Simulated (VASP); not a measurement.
A convergence study with VASP on VN (rock salt): one setting is varied, all else stays as given below, so the limit is that of these other settings. ε∞ is the independent-particle value.

```yaml
crystal:
  lattice:
    - [0.00000, 2.07000, 2.07000]
    - [2.07000, 0.00000, 2.07000]
    - [2.07000, 2.07000, 0.00000]
  atoms:
    - { symbol: V, position: [0.00000, 0.00000, 0.00000] }
    - { symbol: N, position: [0.50000, 0.50000, 0.50000] }
```

The numbers are results of PBE GGA, VASP's PBE PAW potentials (set 64) (plane waves; VASP), not measurements. The tightest run used: 700 eV cut-off, 13×13×13 Γ-centred mesh, first-order Methfessel-Paxton smearing of 0.10 eV, potentials V_sv N.

The reference is NBANDS = 73, which took about 90 core-seconds. The timings are rough (shared machines, no repeats); factors under 2 mean little.

Of the settings NBANDS = 10; NBANDS = 11; NBANDS = 13; NBANDS = 17; NBANDS = 25; NBANDS = 41; NBANDS = 73, which is the lowest that keeps the difference from the reference in E (eV/atom) within 0.001 from there on, and what does it cost?

NBANDS = 13; its cost over the reference is about 1/4.
```csv
setting,difference in E (eV/atom),cost over the reference
NBANDS = 10,0.0235,within a factor of 2
NBANDS = 11,0.0015,about 1/4
NBANDS = 13,0.0000,about 1/4
NBANDS = 17,0.0000,about 1/3
NBANDS = 25,0.0000,within a factor of 2
NBANDS = 41,0.0000,within a factor of 2
NBANDS = 73,0.0000,reference
```

Left out are rungs that failed or repeat a setting and relaxations that didn't move; long series are thinned to 24 rows.

The compound is VN in the rock salt structure, which distorts at low temperature. The cell was not relaxed at this level. The run is not spin-polarised, so no magnetic state was tried. VASP's warning that the highest band is occupied, so that more bands are needed, concerns the low end of the series, not the reference with 73 bands.
